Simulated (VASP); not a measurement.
# SrC2 (I4/mmm) in VASP: single point with PBEsol

Aim: the single point of SrC2 with PBEsol.

Program: VASP 6.6.1. These are calculated values, not measurements. Logs are shortened: lines on timing, memory, paths and dates and some standing lists are left out, and cuts for length are marked.

## Step 1: The cell of the first run

The structure is tetragonal, space group I4/mmm (No. 139). The conventional cell has a = 4.106 Å, b = 4.106 Å, c = 6.792 Å, α = 90.00°, β = 90.00°, γ = 90.00°. Within 3.6 Å of Sr (site symmetry 4/mmm) lie 10 C at 2.77 to 2.97 Å. Within 1.7 Å of C (site symmetry 4mm) lie 1 C at 1.26 Å.

## Step 2: Single point, PBEsol

INCAR reads:

```
PREC = Accurate
ENCUT = 1300
EDIFF = 1E-6
ISMEAR = 0
SIGMA = 0.05
LREAL = False
LASPH = True
NELM = 120
ALGO = Normal
ISIF = 2
LWAVE = False
LCHARG = False
GGA = PS
NBANDS = 16
GGA_COMPAT = False
```

KPOINTS reads:

```
regular mesh
0
Gamma
  12 12 12
```

POSCAR reads:

```
SrC2
1.0
   -2.0531684917      2.0531684917      3.3961266980
    2.0531684917     -2.0531684917      3.3961266980
    2.0531684917      2.0531684917     -3.3961266980
Sr C
1 2
Direct
    0.0000000000      0.0000000000      0.0000000000
    0.4071222662      0.4071222662      0.0000000000
    0.5928777338      0.5928777338      0.0000000000
```

Potentials or basis: VASP PAW PBE potentials, release 64 (Sr_sv, C_h).

Command:

```sh
$ cat potpaw_PBE.64/Sr_sv/POTCAR potpaw_PBE.64/C_h/POTCAR > POTCAR
$ mpirun -np 1 vasp_std > vasp.out
```

OUTCAR:

```text
PREC = Accurate
   ENCUT = 1300
   EDIFF = 1E-6
   ISMEAR = 0
   LREAL = False
   LASPH = True
   NELM = 120
   ISIF = 2
   GGA = PS

 ion  position               nearest neighbor table
   1  0.000  0.000  0.000-   2 2.77   3 2.77   3 2.97   2 2.97   3 2.97   3 2.97   3 2.97   2 2.97
                             2 2.97   2 2.97
   2  0.407  0.407  0.000-   3 1.26   1 2.77   1 2.97   1 2.97   1 2.97   1 2.97
   3  0.593  0.593  0.000-   2 1.26   1 2.77   1 2.97   1 2.97   1 2.97   1 2.97

  LATTYP: Found a body centered tetragonal cell.
 ALAT       =     4.1063369834
 C/A-ratio  =     1.6540905979

  Lattice vectors:

 A1 = (  -2.0531684917,   2.0531684917,   3.3961266980)
 A2 = (   2.0531684917,  -2.0531684917,   3.3961266980)
 A3 = (   2.0531684917,   2.0531684917,  -3.3961266980)

Analysis of symmetry for initial positions (statically):
=====================================================================
 Subroutine PRICEL returns:
 Original cell was already a primitive cell.

 Routine SETGRP: Setting up the symmetry group for a
 body centered tetragonal supercell.

 Subroutine GETGRP returns: Found 16 space group operations
 (whereof 16 operations were pure point group operations)
 out of a pool of 16 trial point group operations.

The static configuration has the point symmetry D_4h.

Analysis of symmetry for dynamics (positions and initial velocities):
=====================================================================
 Subroutine PRICEL returns:
 Original cell was already a primitive cell.

 Routine SETGRP: Setting up the symmetry group for a
 body centered tetragonal supercell.

 Subroutine GETGRP returns: Found 16 space group operations
 (whereof 16 operations were pure point group operations)
 out of a pool of 16 trial point group operations.

The dynamic configuration has the point symmetry D_4h.

 Subroutine INISYM returns: Found 16 space group operations
 (whereof 16 operations are pure point group operations),
 and found     1 'primitive' translations

----------------------------------------------------------------------------------------

                                     Primitive cell

  volume of cell :      57.2655

  direct lattice vectors                    reciprocal lattice vectors
[... 82 lines left out ...]
   ICHARG =      2    charge: 1-file 2-atom 10-const
   ISPIN  =      1    spin polarized calculation?
   LNONCOLLINEAR =      F non collinear calculations
   LSORBIT =      F    spin-orbit coupling
   LASPH  =      T    aspherical Exc in radial PAW
   ENCUT  = 1300.0 eV  95.55 Ry    9.77 a.u.  13.14 13.14 13.14*2*pi/ulx,y,z
   NELM   =    120;   NELMIN=  2; NELMDL= -5     # of ELM steps
   EDIFF  = 0.1E-05   stopping-criterion for ELM
   LREAL  =      F    real-space projection
   EDIFFG = 0.1E-04   stopping-criterion for IOM
   NSW    =      0    number of steps for IOM
   IBRION =     -1    ionic relax: 0-MD 1-quasi-New 2-CG
   NFREE  =      0    steps in history (QN), initial steepest desc. (CG)
   ISIF   =      2    stress and relaxation
   ISYM   =      2    0-nonsym 1-usesym 2-fastsym
   POTIM  = 0.5000    time-step for ionic-motion
   TEBEG  =    0.0;   TEEND  =   0.0 temperature during run
   PSTRESS=    0.0 pullay stress
   NELECT =      18.0000    total number of electrons
   NUPDOWN=      -1.0000    fix difference up-down
   EMIN   =  10.00;   EMAX   =-10.00  energy-range for DOS
   EFERMI =   0.00;   METHOD = LEGACY
   ISMEAR =     0;   SIGMA  =   0.05  broadening in eV -4-tet -1-fermi 0-gaus
   EFERMI_NEDOS =   21; number of points for ismear=-14 and -15
   IALGO  =     38    algorithm
   IMIX   =      4    mixing-type and parameters
     AMIX     =   0.40;   BMIX     =  1.00
     AMIX_MAG =   1.60;   BMIX_MAG =  1.00
  volume/ion in A,a.u.               =      19.09       128.82
  Fermi-wavevector in a.u.,A,eV,Ry     =   1.113101  2.103456 16.857540  1.238994
  Thomas-Fermi vector in A             =   2.249682
   LORBIT       =      0    0 simple, 1 ext, 2 COOP (PROOUT), +10 PAW based schemes
   GGA     = PS    functional components
   LHFCALC =     F    Hartree Fock is set to
   AEXX    =    0.0000 exact exchange contribution
   IVDW    =     0    specifies the selected vdW correction
   LEPSILON=     F    determine dielectric tensor
   LRPA    =     F    only Hartree local field effects (RPA)
 non-spin polarized calculation
 Gauss-broadening in eV      SIGMA  =   0.05
  energy-cutoff  :     1300.00
  volume of cell :       57.27
 maximum number of plane-waves:      6128
 NGX is ok and might be reduce to    54
   NGX = 27   NGY = 27   NGZ = 27

 number of electron      18.0000000 magnetization

 Free energy of the ion-electron system (eV)
  ---------------------------------------------------
  ext. energy  EPLUGINS =         0.00000000
  ---------------------------------------------------
  free energy    TOTEN  =       -20.84974406 eV

  energy without entropy =      -20.84974406  energy(sigma->0) =      -20.84974406

 E-fermi :   1.1105     XC(G=0):  -9.1720

 val. band max:        0.8273982371   @ k =  -0.4167  -0.4167   0.4167
 cond. band min:       2.3625324391   @ k =   0.5000   0.5000   0.0000
 fundamental gap:      1.5351342021
 Fermi energy:         1.1104949371

 k-point     1 :       0.0000    0.0000    0.0000
  band No.  band energies     occupation
      1     -32.3113      2.00000
      2     -14.3187      2.00000
      3     -14.3187      2.00000
      4     -14.2099      2.00000
      5     -11.5220      2.00000
      6      -1.5050      2.00000
[... 433 lines left out ...]
      3     -14.3582      2.00000
      4     -14.2651      2.00000
      5     -11.1008      2.00000
      6      -2.5268      2.00000
[... 8 lines left out ...]
     15       9.8981      0.00000
     16      10.1404      0.00000

 [... further k-points ...]
[... 5 lines left out ...]
  --------------------------------------------------------------------------------------
  -------------------------------------------------------------------------------------
  Total       -0.5418463     -0.5418463     -0.5094881      0.0000000      0.0000000      0.0000000
  in kB      -15.1598059    -15.1598059    -14.2544862      0.0000000      0.0000000      0.0000000
  external PRESSURE =     -14.8580327 kB  Pullay stress =       0.0000000 kB

 VOLUME and BASIS-vectors are now :
 -----------------------------------------------------------------------------
  energy-cutoff  :     1300.00
  volume of cell :       57.27
      direct lattice vectors                 reciprocal lattice vectors
    -2.053168492  2.053168492  3.396126698     0.000000000  0.243526044  0.147226545
     2.053168492 -2.053168492  3.396126698     0.243526044  0.000000000  0.147226545
     2.053168492  2.053168492 -3.396126698     0.243526044  0.243526044  0.000000000

 POSITION                                       TOTAL-FORCE (eV/Angst)
 -----------------------------------------------------------------------------------
      0.00000      0.00000      0.00000        -0.000000     -0.000000      0.000000
      0.00000      0.00000      2.76528        -0.000000     -0.000000     -0.013446
      0.00000      0.00000      4.02698         0.000000      0.000000      0.013446
 -----------------------------------------------------------------------------------
    total drift:                                0.000000     -0.000000      0.000000

  FREE ENERGIE OF THE ION-ELECTRON SYSTEM (eV)
  ---------------------------------------------------
  free  energy   TOTEN  =       -20.8497440600 eV

  energy  without entropy=      -20.8497440600  energy(sigma->0) =      -20.84974406
```

It took 9.8 min on 1 thread of Intel Xeon Platinum 8559C (Emerald Rapids), shared host; peak memory 0.82 GiB.

What came out:

- Free energy: -20.8497 eV
- Pressure: -1.5 GPa
- Largest force: 0.013 eV/Å
- Band gap on the k mesh: 1.54 eV (least direct gap 2.34 eV)

Forces on the atoms (eV/Å):
```
Sr   0.000  0.000  0.000
C    0.000  0.000 -0.013
C    0.000  0.000  0.013
```

Stress tensor (GPa, compression positive):
```
-1.52  0.00  0.00
 0.00 -1.52  0.00
 0.00  0.00 -1.43
```

Levels at points of the mesh, in eV from the valence-band top:
| k point | band 5 | band 6 | band 7 | band 8 | band 9 | band 10 | band 11 | band 12 | band 13 | band 14 |
| --- | --- | --- | --- | --- | --- | --- | --- | --- | --- | --- |
| (0.00, 0.00, 0.00) | -12.35 | -2.33 | -2.18 | -0.85 | -0.85 | 3.43 | 3.43 | 4.52 | 5.26 | 6.68 |
| (0.50, 0.00, 0.00) | -11.80 | -3.77 | -2.16 | -1.65 | -0.34 | 4.78 | 5.86 | 6.37 | 6.99 | 7.22 |
| (0.50, 0.50, 0.00) | -12.18 | -2.78 | -1.91 | -1.17 | -0.81 | 1.54 | 6.01 | 7.34 | 8.49 | 8.75 |
| (0.50, 0.50, 0.50) | -12.20 | -3.67 | -1.22 | -1.22 | -0.02 | 3.27 | 5.87 | 6.86 | 6.86 | 7.31 |

Caveat: the PAW data sets were made with another functional, which shifts forces and pressure a little.
